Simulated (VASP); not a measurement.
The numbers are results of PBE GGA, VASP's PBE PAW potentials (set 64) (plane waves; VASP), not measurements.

VASP ran on this input.

POSCAR:
```
Te2Pt
1
    4.0356380000     0.0000000000     0.0000000000
   -2.0178190000     3.4949660000     0.0000000000
    0.0000000000     0.0000000000     5.4631000000
Te Pt
2 1
Direct
  0.6666670000   0.3333330000   0.7508600000
  0.3333330000   0.6666670000   0.2491400000
  0.0000000000   0.0000000000   0.0000000000
```

### INCAR
```
SYSTEM=Te2Pt
PREC=Accurate; ENCUT=300; LREAL=.False.
LASPH=.True.
EDIFF=1E-6; NELM=100; ALGO=Normal
LMAXMIX=6
ISMEAR=-1; SIGMA=0.1
GGA=PE
ISIF=2
LWAVE=.False.; LCHARG=.False.
```

File KPOINTS:
```
Automatic mesh
0
Gamma
9 9 6
0 0 0
```

POTCAR, in this order: Te Pt (PBE.64 set). Program: vasp_std.

The resulting files:

### OSZICAR
```
       N       E                     dE             d eps       ncg     rms          rms(c)
DAV:   1     0.745178402184E+02    0.74518E+02   -0.67666E+03  1955   0.774E+02
DAV:   2    -0.113214450540E+02   -0.85839E+02   -0.83738E+02  2455   0.170E+02
DAV:   3    -0.139386673986E+02   -0.26172E+01   -0.26048E+01  2175   0.336E+01
DAV:   4    -0.139753686039E+02   -0.36701E-01   -0.36698E-01  2813   0.415E+00
DAV:   5    -0.139755327796E+02   -0.16418E-03   -0.16418E-03  2231   0.219E-01    0.128E+01
DAV:   6    -0.137067235646E+02    0.26881E+00   -0.24501E+00  1909   0.147E+01    0.861E+00
DAV:   7    -0.136040919109E+02    0.10263E+00   -0.59997E-01  1930   0.788E+00    0.370E+00
DAV:   8    -0.135803809340E+02    0.23711E-01   -0.65203E-02  2007   0.226E+00    0.886E-01
DAV:   9    -0.135784473192E+02    0.19336E-02   -0.10868E-02  2217   0.984E-01    0.340E-01
DAV:  10    -0.135786265803E+02   -0.17926E-03   -0.14077E-03  2140   0.285E-01    0.926E-02
DAV:  11    -0.135786071691E+02    0.19411E-04   -0.14157E-04  2315   0.108E-01    0.579E-02
DAV:  12    -0.135786079226E+02   -0.75353E-06   -0.12013E-05  2098   0.236E-02    0.334E-02
DAV:  13    -0.135786076191E+02    0.30347E-06   -0.60926E-06  2126   0.192E-02
   1 F= -.13578608E+02 E0= -.13559146E+02  d E =-.389236E-01
```

### OUTCAR
```
------------------------ aborting loop because EDIFF is reached ----------------------------------------
  FORCE on cell =-STRESS in cart. coord.  units (eV):
  Direction    XX          YY          ZZ          XY          YZ          ZX
  --------------------------------------------------------------------------------------
  Total        1.3740010      1.3740017      0.5855575      0.0000000      0.0000000     -0.0000000
  in kB       28.5695442     28.5695601     12.1754723      0.0000000      0.0000000     -0.0000000
  external PRESSURE =      23.1048589 kB  Pullay stress =       0.0000000 kB
  volume of cell :       77.05
      direct lattice vectors                 reciprocal lattice vectors
     4.035638000  0.000000000  0.000000000     0.247792295  0.143062908  0.000000000
    -2.017819000  3.494966000  0.000000000     0.000000000  0.286125816  0.000000000
     0.000000000  0.000000000  5.463100000     0.000000000  0.000000000  0.183046256
  FREE ENERGIE OF THE ION-ELECTRON SYSTEM (eV)
  ---------------------------------------------------
  free  energy   TOTEN  =       -13.5786076191 eV

  energy  without entropy=      -13.5396840243  energy(sigma->0) =      -13.55914582
```
(Selected blocks of OUTCAR.)

At this cut-off the stress carries a Pulay error, which pulls relaxed volumes low.

The structure comes from a computed database's Te2Pt entry; how it stands against other phases isn't given here. The cell was not relaxed at this level.
